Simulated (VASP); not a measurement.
Wanted: the native input for a VASP 6.6.1 run.

```
Task                   : single point
Functional             : PBE
Potentials or basis    : VASP PAW PBE potentials, release 64 (S, Si, Rh_pv)
Cutoff                 : 520 eV
k mesh                 : 4 × 4 × 1
Occupations            : methfessel-paxton, width 0.15 eV
Spin                   : no spin polarisation
Dipole correction      : no
Further INCAR settings : ALGO = Fast; EDIFF = 1e-06; NBANDS = 30
```

The structure of Si2Rh2S lies in POSCAR:

```
Si2Rh2S
1.0
   -3.9079710000      0.0000000000      0.0000000000
   -0.0242610000      4.0245590000      0.0000000000
    0.0000000000      0.0000000000    -17.0380400000
S Si Rh
1 2 2
Direct
    0.2200122388      0.7580293891      0.8164082254
    0.8194638554      0.1579084814      0.7555514015
    0.7674713053      0.3284034350      0.8918778803
    0.2723416506      0.2409516173      0.9740412043
    0.7867711243      0.7262793265      0.9717481588
```

The cell was built by a generator and needn't be a form met in nature.

One way to write it, as run:

INCAR

```
SYSTEM = Si2Rh2S
  ALGO = Fast
  EDIFF = 1E-6
  ENCUT = 520
  GGA = PE
  ISIF = 2
  ISMEAR = 1
  LASPH = .True.
  LCHARG = .False.
  LREAL = .False.
  LWAVE = .False.
  NBANDS = 30
  NELM = 100
  PREC = Accurate
  SIGMA = 0.15
```

KPOINTS

```
k-points
0
Gamma
  4 4 1
  0 0 0
```

Potentials or basis: VASP PAW PBE potentials, release 64 (S, Si, Rh_pv).

Command:

```console
$ cat potpaw_PBE.64/S/POTCAR potpaw_PBE.64/Si/POTCAR potpaw_PBE.64/Rh_pv/POTCAR > POTCAR
$ mpirun -np 1 vasp_std > vasp.out
```

It gave:

```yaml
Largest_force: 2.521 eV/Å
Band_gap_on_the_k_mesh: none (metal or under the smearing width)
```

Caveat: the k mesh is coarse (spacing up to 0.40 Å⁻¹), so the values aren't converged.

Wall time 71 s on 1 thread of AMD EPYC 9R45 (Zen 5), with other jobs on the host, peak memory 0.33 GiB.
